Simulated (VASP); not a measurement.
# NaCr (Pm-3m) in VASP: settings compared

One crystal, NaCr, is run at these levels: PBE, PBEsol; tasks: relaxation of cell and atoms, relaxation of the atoms.

All numbers are computed with VASP 6.6.1; they aren't measurements. Logs are shortened: lines on timing, memory, paths and dates and some standing lists are left out, and cuts for length are marked.

## 1. The crystal as given

The structure is cubic, space group Pm-3m (No. 221). Conventional cell: a = 3.264 Å, b = 3.264 Å, c = 3.264 Å, α = 90.00°, β = 90.00°, γ = 90.00°. Around Na (site symmetry m-3m) lie 8 Cr at 2.83 Å. Cr (site symmetry m-3m) is surrounded by 8 Na at 2.83 Å.

The cell was built by a generator and needn't be a form met in nature.

## 2. Relaxation of cell and atoms, PBE, collinear spin, ferromagnetic start

File INCAR:

```
SYSTEM = NaCr
  PREC = Accurate
  ENCUT = 600
  EDIFF = 1E-6
  ISMEAR = 1
  SIGMA = 0.2
  LREAL = .FALSE.
  LASPH = .TRUE.
  NELM = 150
  ALGO = Fast
  ISIF = 3
  LWAVE = .FALSE.
  LCHARG = .FALSE.
  ISPIN = 2
  MAGMOM = 0 3
  LORBIT = 11
  LMAXMIX = 4
  GGA = PE
  IBRION = 2
  NSW = 40
  EDIFFG = -0.01
```

File KPOINTS:

```
regular mesh
0
G
  8 8 8
  0 0 0
```

File POSCAR:

```
NaCr
1.0
    3.2638326300      0.0000000000      0.0000000000
    0.0000000000      3.2638326300      0.0000000000
    0.0000000000      0.0000000000      3.2638326300
Na Cr
1 1
Direct
    0.5000000000      0.5000000000      0.5000000000
    0.0000000000      0.0000000000      0.0000000000
```

Potentials or basis: VASP PAW PBE potentials, release 64 (Na_pv, Cr_pv).

The run is started by

```sh
cat potpaw_PBE.64/Na_pv/POTCAR potpaw_PBE.64/Cr_pv/POTCAR > POTCAR
mpirun -np 1 vasp_std > vasp.out
```

OUTCAR:

```text
SYSTEM = NaCr
   PREC = Accurate
   ENCUT = 600
   EDIFF = 1E-6
   ISMEAR = 1
   LREAL = .FALSE.
   LASPH = .TRUE.
   NELM = 150
   ISIF = 3
   ISPIN = 2
   LORBIT = 11
   GGA = PE
   IBRION = 2
   NSW = 40
   EDIFFG = -0.01

 ion  position               nearest neighbor table
   1  0.500  0.500  0.500-   2 2.83   2 2.83   2 2.83   2 2.83   2 2.83   2 2.83   2 2.83   2 2.83

   2  0.000  0.000  0.000-   1 2.83   1 2.83   1 2.83   1 2.83   1 2.83   1 2.83   1 2.83   1 2.83

  LATTYP: Found a simple cubic cell.
 ALAT       =     3.2638326300

  Lattice vectors:

 A1 = (   3.2638326300,   0.0000000000,   0.0000000000)
 A2 = (   0.0000000000,   3.2638326300,   0.0000000000)
 A3 = (   0.0000000000,   0.0000000000,   3.2638326300)

Analysis of symmetry for initial positions (statically):
=====================================================================
 Subroutine PRICEL returns:
 Original cell was already a primitive cell.

 Routine SETGRP: Setting up the symmetry group for a
 simple cubic supercell.

 Subroutine GETGRP returns: Found 48 space group operations
 (whereof 48 operations were pure point group operations)
 out of a pool of 48 trial point group operations.

The static configuration has the point symmetry O_h .

Analysis of symmetry for dynamics (positions and initial velocities):
=====================================================================
 Subroutine PRICEL returns:
 Original cell was already a primitive cell.

 Routine SETGRP: Setting up the symmetry group for a
 simple cubic supercell.

 Subroutine GETGRP returns: Found 48 space group operations
 (whereof 48 operations were pure point group operations)
 out of a pool of 48 trial point group operations.

The dynamic configuration has the point symmetry O_h .

Analysis of structural, dynamic, and magnetic symmetry:
=====================================================================
 Subroutine PRICEL returns:
 Original cell was already a primitive cell.

 Routine SETGRP: Setting up the symmetry group for a
 simple cubic supercell.

 Subroutine GETGRP returns: Found 48 space group operations
 (whereof 48 operations were pure point group operations)
 out of a pool of 48 trial point group operations.

The overall configuration has the point symmetry O_h .

 Subroutine INISYM returns: Found 48 space group operations
 (whereof 48 operations are pure point group operations),
 and found     1 'primitive' translations

----------------------------------------------------------------------------------------

                                     Primitive cell

  volume of cell :      34.7683

  direct lattice vectors                    reciprocal lattice vectors
     3.263832630  0.000000000  0.000000000     0.306388260  0.000000000  0.000000000
     0.000000000  3.263832630  0.000000000     0.000000000  0.306388260  0.000000000
     0.000000000  0.000000000  3.263832630     0.000000000  0.000000000  0.306388260

  length of vectors
     3.263832630  3.263832630  3.263832630     0.306388260  0.306388260  0.306388260

  position of ions in fractional coordinates (direct lattice)
     0.500000000  0.500000000  0.500000000
     0.000000000  0.000000000  0.000000000

  ion indices of the primitive-cell ions
   primitive index   ion index
                 1           1
                 2           2

----------------------------------------------------------------------------------------

 KPOINTS: regular mesh

Automatic generation of k-mesh.
 Grid dimensions read from file:
 generate k-points for:    8    8    8

 Generating k-lattice:

  Cartesian coordinates                     Fractional coordinates (reciprocal lattice)
     0.038298532  0.000000000  0.000000000     0.125000000  0.000000000  0.000000000
     0.000000000  0.038298532  0.000000000     0.000000000  0.125000000  0.000000000
     0.000000000  0.000000000  0.038298532     0.000000000  0.000000000  0.125000000

  Length of vectors
     0.038298532  0.038298532  0.038298532

  Shift w.r.t. Gamma in fractional coordinates (k-lattice)
     0.000000000  0.000000000  0.000000000

 Subroutine IBZKPT returns following result:
 ===========================================

 Found     35 irreducible k-points:

 Following reciprocal coordinates:
            Coordinates               Weight
  0.000000  0.000000  0.000000      1.000000
  0.125000  0.000000  0.000000      6.000000
  0.250000  0.000000  0.000000      6.000000
  0.375000  0.000000  0.000000      6.000000
  0.500000  0.000000  0.000000      3.000000
  0.125000  0.125000  0.000000     12.000000
[... 16 lines left out ...]
  0.375000  0.375000  0.125000     24.000000
  0.500000  0.375000  0.125000     24.000000
 [... further k-points ...]
   k-points           NKPTS =     35   k-points in BZ     NKDIM =     35   number of bands    NBANDS=     15
   number of dos      NEDOS =    301   number of ions     NIONS =      2
   total plane-waves  NPLWV =  21952
   dimension x,y,z NGX =    28 NGY =   28 NGZ =   28
   dimension x,y,z NGXF=    56 NGYF=   56 NGZF=   56
   ions per type =               1   1
   NGX,Y,Z   is equivalent  to a cutoff of  14.26, 14.26, 14.26 a.u.
   NGXF,Y,Z  is equivalent  to a cutoff of  28.52, 28.52, 28.52 a.u.
 SYSTEM =  NaCr
   PREC   = accura    normal or accurate (medium, high low for compatibility)
   ISTART =      0    job   : 0-new  1-cont  2-samecut
   ICHARG =      2    charge: 1-file 2-atom 10-const
   ISPIN  =      2    spin polarized calculation?
   LNONCOLLINEAR =      F non collinear calculations
   LSORBIT =      F    spin-orbit coupling
   LASPH  =      T    aspherical Exc in radial PAW
   ENCUT  =  600.0 eV  44.10 Ry    6.64 a.u.   6.52  6.52  6.52*2*pi/ulx,y,z
   NELM   =    150;   NELMIN=  2; NELMDL= -5     # of ELM steps
   EDIFF  = 0.1E-05   stopping-criterion for ELM
   LREAL  =      F    real-space projection
   EDIFFG = -.1E-01   stopping-criterion for IOM
   NSW    =     40    number of steps for IOM
   IBRION =      2    ionic relax: 0-MD 1-quasi-New 2-CG
   NFREE  =      1    steps in history (QN), initial steepest desc. (CG)
   ISIF   =      3    stress and relaxation
   ISYM   =      2    0-nonsym 1-usesym 2-fastsym
   POTIM  = 0.5000    time-step for ionic-motion
   TEBEG  =    0.0;   TEEND  =   0.0 temperature during run
   PSTRESS=    0.0 pullay stress
   NELECT =      19.0000    total number of electrons
   NUPDOWN=      -1.0000    fix difference up-down
   EMIN   =  10.00;   EMAX   =-10.00  energy-range for DOS
   EFERMI =   0.00;   METHOD = LEGACY
   ISMEAR =     1;   SIGMA  =   0.20  broadening in eV -4-tet -1-fermi 0-gaus
   EFERMI_NEDOS =   21; number of points for ismear=-14 and -15
   IALGO  =     68    algorithm
   IMIX   =      4    mixing-type and parameters
     AMIX     =   0.40;   BMIX     =  1.00
     AMIX_MAG =   1.60;   BMIX_MAG =  1.00
  volume/ion in A,a.u.               =      17.38       117.31
  Fermi-wavevector in a.u.,A,eV,Ry     =   1.338438  2.529280 24.373686  1.791415
  Thomas-Fermi vector in A             =   2.466908
   LORBIT       =     11    0 simple, 1 ext, 2 COOP (PROOUT), +10 PAW based schemes
   GGA     = PE    functional components
   LHFCALC =     F    Hartree Fock is set to
   AEXX    =    0.0000 exact exchange contribution
   IVDW    =     0    specifies the selected vdW correction
   LEPSILON=     F    determine dielectric tensor
   LRPA    =     F    only Hartree local field effects (RPA)
 conjugate gradient relaxation of ions
 spin polarized calculation
 RMM-DIIS sequential band-by-band and
 Methfessel and Paxton  Order N= 1 SIGMA  =   0.20
  energy-cutoff  :      600.00
  volume of cell :       34.77
 maximum number of plane-waves:      1189
 NGX is ok and might be reduce to    28
   NGX = 13   NGY = 13   NGZ = 13

--------------------------------------- Ionic step        1  -------------------------------------------

 number of electron      19.0000005 magnetization       4.5219220

 Free energy of the ion-electron system (eV)
  ---------------------------------------------------
  ext. energy  EPLUGINS =         0.00000000
  ---------------------------------------------------
  free energy    TOTEN  =        -8.04849092 eV

  energy without entropy =       -8.04909529  energy(sigma->0) =       -8.04869238

 E-fermi :   4.8209     XC(G=0): -10.0691

 val. band max:        4.7744943042   @ k =   0.5000   0.3750   0.2500
 cond. band min:       4.9455374686   @ k =   0.5000   0.5000   0.2500
 fundamental gap:      0.1710431645
 Fermi energy:         4.8209394555

 spin component 1

 k-point     1 :       0.0000    0.0000    0.0000
  band No.  band energies     occupation
      1     -39.0862      1.00000
      2     -39.0862      1.00000
      3     -39.0862      1.00000
      4     -18.7909      1.00000
      5     -18.7909      1.00000
      6     -18.7909      1.00000
      7      -1.4259      1.00000
      8       2.5482      1.00000
      9       2.5482      1.00000
     10       4.1223      1.00000
     11       4.1223      1.00000
     12       4.1223      1.00000
     13      12.4209      0.00000
     14      12.4221      0.00000
     15      12.4221      0.00000
[... 1016 lines left out ...]
 POSITION                                       TOTAL-FORCE (eV/Angst)
 -----------------------------------------------------------------------------------
      1.84705      1.84705      1.84705         0.000000      0.000000      0.000000
      0.00000      0.00000      0.00000        -0.000000     -0.000000      0.000000
 -----------------------------------------------------------------------------------
    total drift:                               -0.000000      0.000000      0.000000

  FREE ENERGIE OF THE ION-ELECTRON SYSTEM (eV)
  ---------------------------------------------------
  free  energy   TOTEN  =        -8.5767525619 eV

  energy  without entropy=       -8.5730671998  energy(sigma->0) =       -8.57552411

--------------------------------------- Ionic step        6  -------------------------------------------

 number of electron      19.0000023 magnetization       4.9430125

 Free energy of the ion-electron system (eV)
  ---------------------------------------------------
  ext. energy  EPLUGINS =         0.00000000
  ---------------------------------------------------
  free energy    TOTEN  =        -8.57682239 eV

  energy without entropy =       -8.57282094  energy(sigma->0) =       -8.57548858

 E-fermi :   2.5347     XC(G=0):  -8.5542

 val. band max:        2.5075519803   @ k =   0.5000   0.3750   0.0000
 cond. band min:       2.5413532653   @ k =   0.5000   0.3750   0.1250
 fundamental gap:      0.0338012850
 Fermi energy:         2.5346605350

 spin component 1

 k-point     1 :       0.0000    0.0000    0.0000
  band No.  band energies     occupation
      1     -41.2745      1.00000
      2     -41.2745      1.00000
      3     -41.2745      1.00000
      4     -21.3779      1.00000
      5     -21.3779      1.00000
      6     -21.3779      1.00000
      7      -2.6329      1.00000
      8       0.8673      1.00000
      9       0.8673      1.00000
     10       1.7647      1.00000
     11       1.7647      1.00000
     12       1.7647      1.00000
     13       8.1235      0.00000
     14       8.1235      0.00000
     15       8.1237      0.00000
[... 872 lines left out ...]
 POSITION                                       TOTAL-FORCE (eV/Angst)
 -----------------------------------------------------------------------------------
      1.84275      1.84275      1.84275         0.000000      0.000000      0.000000
      0.00000      0.00000      0.00000        -0.000000     -0.000000      0.000000
 -----------------------------------------------------------------------------------
    total drift:                                0.000000      0.000000      0.000000

  FREE ENERGIE OF THE ION-ELECTRON SYSTEM (eV)
  ---------------------------------------------------
  free  energy   TOTEN  =        -8.5768223918 eV

  energy  without entropy=       -8.5728209444  energy(sigma->0) =       -8.57548858

 reached required accuracy - stopping structural energy minimisation

 total charge

# of ion       s       p       d       tot
------------------------------------------
    1        0.109   5.988   0.000   6.097
    2        0.275   6.063   4.127  10.464
--------------------------------------------------
tot          0.384  12.050   4.127  16.561

 magnetization (x)

# of ion       s       p       d       tot
------------------------------------------
    1       -0.006   0.014   0.000   0.008
    2        0.066   0.033   4.045   4.144
--------------------------------------------------
tot          0.060   0.047   4.045   4.152
```

Wall time 5.8 min (1 thread of Intel Xeon Platinum 8175M at 2.50GHz (Skylake/Cascade Lake), shared host); peak memory 0.19 GiB.

Results:

| Property | Result |
| --- | --- |
| Free energy | -8.5768 eV |
| Relaxed volume | 25.03 Å³/atom |
| Relaxed cell | a = 3.685 Å, b = 3.685 Å, c = 3.685 Å, α = 90.00°, β = 90.00°, γ = 90.00° |
| Space group after relaxing (to 0.05 Å) | Pm-3m (No. 221) |
| Energy gained by relaxing | 264.2 meV/atom |
| Ionic steps | 6 |
| Pressure after relaxing | 0.0 GPa |
| Band gap on the k mesh | none (metal or under the smearing width) |
| Net moment | 4.94 μB per cell |
| Site moments | Na +0.01; Cr +4.14 μB |
| Valence electrons inside the program's atomic spheres | Na 6.10; Cr 10.46 |

Step by step:
```csv
step,energy change (eV),largest force (eV/Å),pressure (GPa),volume (Å³)
1,0.0000,0.0000,15.50,34.77
2,-0.4577,0.0000,3.38,43.94
3,-0.5207,0.0000,1.09,47.81
4,-0.4882,0.0000,-1.95,56.22
5,-0.5283,0.0000,-0.10,50.41
6,-0.5283,0.0000,0.02,50.06
```

Final structure:
```yaml
crystal:
  lattice:
    - [3.68549, 0.00000, 0.00000]
    - [0.00000, 3.68549, 0.00000]
    - [0.00000, 0.00000, 3.68549]
  atoms:
    - { symbol: Na, position: [0.50000, 0.50000, 0.50000] }
    - { symbol: Cr, position: [0.00000, 0.00000, 0.00000] }
```

Caveat: the volume moved by over 15 % at a fixed basis, so the end points are rough.

## 3. Relaxation of the atoms, PBEsol, collinear spin, ferromagnetic start

File INCAR:

```
PREC = Accurate ; ENCUT = 520
EDIFF = 1E-6 ; ISMEAR = 1
SIGMA = 0.2 ; LREAL = F
LASPH = T ; NELM = 150
ALGO = Normal ; ISIF = 2
LWAVE = F ; LCHARG = F
ISPIN = 2 ; MAGMOM = 0 3
LORBIT = 11 ; LMAXMIX = 4
GGA = PS ; IBRION = 2
NSW = 60 ; EDIFFG = -0.005
```

File KPOINTS:

```
regular mesh
0
Gamma
  8 8 8
```

POSCAR is that of step 2.

Potentials or basis: VASP PAW PBE potentials, release 64 (Na_pv, Cr_pv).

The run is started by

```sh
cat potpaw_PBE.64/Na_pv/POTCAR potpaw_PBE.64/Cr_pv/POTCAR > POTCAR
mpirun -np 1 vasp_std > vasp.out
```

It took 30 s on 1 thread of Intel Xeon Platinum 8175M at 2.50GHz (Skylake/Cascade Lake), shared host; peak memory 0.16 GiB.

Results (log left out):

| Quantity | Value |
| --- | --- |
| Free energy | -8.6104 eV |
| Pressure after relaxing | 13.2 GPa |
| Band gap on the k mesh | none (metal or under the smearing width) |
| Net moment | 4.54 μB per cell |
| Site moments | Na +0.01; Cr +3.90 μB |
| Valence electrons inside the program's atomic spheres | Na 6.20; Cr 10.58 |

Final structure:
```
Na Cr
1.0
     3.26383    0.00000    0.00000
     0.00000    3.26383    0.00000
     0.00000    0.00000    3.26383
Na Cr
1 1
Cartesian
  1.6319 1.6319 1.6319
  0.0000 0.0000 0.0000
```

Levels at points of the mesh, in eV from the Fermi level:
Spin up:
```tsv
k point	band 8	band 9	band 10	band 11	band 12	band 13	band 14	band 15
(0.00, 0.00, 0.00)	-2.32	-2.32	-0.70	-0.70	-0.70	6.20	7.52	7.52
(0.50, 0.00, 0.00)	-2.15	-2.01	-1.21	-1.21	-0.64	0.44	6.20	9.26
(0.50, 0.50, 0.00)	-2.34	-1.18	-1.18	-0.18	0.43	0.43	2.24	5.97
(0.50, 0.50, 0.50)	-2.20	-2.20	-0.15	-0.15	2.70	2.70	2.70	6.20
```
Spin down:
| k point | band 4 | band 5 | band 6 | band 7 | band 8 | band 9 | band 10 | band 11 |
| --- | --- | --- | --- | --- | --- | --- | --- | --- |
| (0.00, 0.00, 0.00) | -23.43 | -23.43 | -23.43 | -5.12 | 0.52 | 0.52 | 2.94 | 2.94 |
| (0.50, 0.00, 0.00) | -23.53 | -23.42 | -23.42 | -2.06 | -1.22 | 1.06 | 2.20 | 2.20 |
| (0.50, 0.50, 0.00) | -23.51 | -23.51 | -23.42 | -0.25 | 0.17 | 1.54 | 1.54 | 2.26 |
| (0.50, 0.50, 0.50) | -23.50 | -23.50 | -23.50 | 0.55 | 0.55 | 0.55 | 3.39 | 3.39 |

Caveat: the relaxation stopped at its first step, so nothing moved; the PAW data sets were made with another functional, which shifts forces and pressure a little.
